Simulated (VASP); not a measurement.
Consider the following.

```xyz
4
Lattice="1.7399 -3.0136 0.0000 1.7399 3.0136 0.0000 0.0000 0.0000 5.2488" Properties=species:S:1:pos:R:3 pbc="T T T"
Mn     0.0000     0.0000     2.6244
Mn     0.0000     0.0000     0.0000
As     1.7399     1.0045     1.3122
As     1.7399    -1.0045     3.9366
```
Starting moments (μB, in the order of the record's atoms Mn Mn As As): 1.8 1.8 -0.1 -0.1.

The numbers are results of LDA (Ceperley-Alder, Perdew-Zunger), VASP's LDA PAW potentials (set 64) (plane waves; VASP 6.6.1), not measurements. Run with 400 eV cut-off, 11×11×7 Γ-centred mesh, tetrahedra with Blöchl corrections, potentials Mn_pv As.

The cores are frozen, which limits the accuracy of field gradients.

**Question.** Give the principal components of the electric field gradient (V/Å²) and the asymmetry η at each nucleus.

**Answer.** 
| atom | Vxx | Vyy | Vzz | η |
|---|---|---|---|---|
| Mn1 | 18.9 | 18.9 | -37.8 | 0.00 |
| Mn2 | 18.9 | 18.9 | -37.8 | 0.00 |
| As3 | -17.9 | -17.9 | 35.9 | 0.00 |
| As4 | -17.9 | -17.9 | 35.9 | 0.00 |

The compound is MnAs in the NiAs type structure. It was relaxed first, which changed the volume by -19 %.
